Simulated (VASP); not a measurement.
Consider the following.

```
AlNi3
1.0
    3.51857     0.00000     0.00000
    0.00000     3.51857     0.00000
    0.00000     0.00000     3.51857
Al Ni
1 3
Direct
  0.00000   0.00000   0.00000
  0.00000   0.50000   0.50000
  0.50000   0.00000   0.50000
  0.50000   0.50000   0.00000
```
Starting moments (μB, in the order of the record's atoms Al Ni Ni Ni): 0.0 0.2 0.2 0.2.

Level of theory: PBEsol GGA, VASP's PBE PAW potentials (set 64) (plane waves; VASP). Numerical set-up: 480 eV cut-off, 12×12×12 Γ-centred mesh, first-order Methfessel-Paxton smearing of 0.10 eV, potentials Al Ni.

Stress in GPa, positive for a compressed cell; the cube axes lie along x, y and z, and the ions stay on their sites.

```tsv
strain	σxx	σyy	σzz
none	0.15	0.15	0.15
εxx = +0.5 %, εyy = +0.5 %	-1.99	-1.99	-1.48
εxx = -0.5 %, εyy = -0.5 %	2.42	2.42	1.87
εxx = +1.0 %, εyy = +1.0 %	-3.99	-3.99	-3.02
εxx = -1.0 %, εyy = -1.0 %	4.80	4.80	3.67
εxx = +1.5 %, εyy = +1.5 %	-5.89	-5.89	-4.53
εxx = -1.5 %, εyy = -1.5 %	7.31	7.31	5.57
εxx = +2.0 %, εyy = +2.0 %	-7.73	-7.73	-6.02
εxx = -2.0 %, εyy = -2.0 %	9.94	9.94	7.56
```

Question: Fit C11 and C12 to these rows, and predict the stress for εxx = +2.5 %, εyy = +2.5 %.

Answer: Least squares on Δσ_i = −C11 ε_i − C12 (ε_j + ε_k) over all components shown gives C11 = 272 GPa and C12 = 169 GPa, and so σxx, σyy, σzz = -10.87, -10.87, -8.30 GPa. The run gave -9.44, -9.44, -7.40 GPa; the difference holds the non-linear terms and numerical noise.

Left out are shears, moved atoms, failed runs and, from the fit, strains over 2.5 %.

The compound is Ni3Al in the L1_2 structure. The spin order is the one that the start imposed; others were not tried in this run.
